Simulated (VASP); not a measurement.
Consider the following.

```
AuCu3
1.0
    3.73887     0.00000     0.00000
    0.00000     3.73887     0.00000
    0.00000     0.00000     3.73887
Cu Au
3 1
Direct
  0.00000   0.50000   0.50000
  0.50000   0.00000   0.50000
  0.50000   0.50000   0.00000
  0.00000   0.00000   0.00000
```

Method: r2SCAN meta-GGA, VASP's PBE PAW potentials (set 64) (plane waves; VASP). Settings: 520 eV cut-off, 9×9×9 Γ-centred mesh, tetrahedra with Blöchl corrections, potentials Cu Au.

The cores are frozen, which limits the accuracy of field gradients.

Give the principal components of the electric field gradient (V/Å²) and the asymmetry η at each nucleus.

```tsv
atom	Vxx	Vyy	Vzz	η
Cu1	-9.8	-9.8	19.6	0.00
Cu2	-9.8	-9.8	19.6	0.00
Cu3	-9.8	-9.8	19.6	0.00
Au4	0.0	0.0	0.0	-
```

The compound is Cu3Au in the L1_2 structure. It was relaxed first.
